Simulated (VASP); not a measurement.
Data:

```yaml
crystal:
  lattice:
    - [3.95578, 0.00000, 0.00000]
    - [0.00000, 3.95578, 0.00000]
    - [0.00000, 0.00000, 3.95578]
  atoms:
    - { symbol: K, position: [0.00000, 0.00000, 0.00000] }
    - { symbol: Nb, position: [0.50000, 0.50000, 0.50000] }
    - { symbol: O, position: [0.00000, 0.50000, 0.50000] }
    - { symbol: O, position: [0.50000, 0.00000, 0.50000] }
    - { symbol: O, position: [0.50000, 0.50000, 0.00000] }
```

These are LDA (Ceperley-Alder, Perdew-Zunger), VASP's LDA PAW potentials (set 64) (plane waves; VASP) values and carry that method's errors. Settings: 520 eV cut-off, 5×5×5 Γ-centred mesh, Gaussian smearing of 0.050 eV, potentials K_sv Nb_sv O.

Question: Estimate the energy per atom (σ→0).

Answer: 
The energy per atom (σ→0) comes out as -8.571 eV/atom.

The absolute energy has meaning only against runs of the same code, potentials and settings.

The structure comes from a computed database's KNbO3 entry (Pm-3m); how it stands against other phases isn't given here. It was relaxed first, which changed the volume by -5 %. The start is the result of an earlier pass.
